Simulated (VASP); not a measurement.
Li2Se (antifluorite) is relaxed at rising pressure, each step from the one before. Symmetry mostly holds the structure type, and other phases were not tried. The mesh follows the cell, and a change of mesh leaves a small step in the series.

Input:

```
Li2Se
1.0
    0.00000     3.00000     3.00000
    3.00000     0.00000     3.00000
    3.00000     3.00000     0.00000
Li Se
2 1
Cartesian
  1.50000   1.50000   1.50000
  4.50000   4.50000   4.50000
  0.00000   0.00000   0.00000
```

The numbers are results of PBE GGA, VASP's PBE PAW potentials (set 64) (plane waves; VASP), not measurements. Numerical set-up: 620 eV cut-off, 6×6×6 Γ-centred mesh, Gaussian smearing of 0.050 eV, potentials Li_sv Se.

```tsv
P (GPa)	V (Å³/atom)	H − H(0) (eV/atom)	space group	k-mesh
0	18.00	0.000	Fm-3m	6×6×6
5	16.05	0.530	Fm-3m	7×7×7
10	14.75	1.010	Fm-3m	7×7×7
20	13.11	1.878	Fm-3m	7×7×7
30	12.05	2.664	Fm-3m	7×7×7
45	10.94	3.739	Fm-3m	8×8×8
```

Pressures at which the relaxation failed are left out.

The compound is Li2Se in the antifluorite structure.
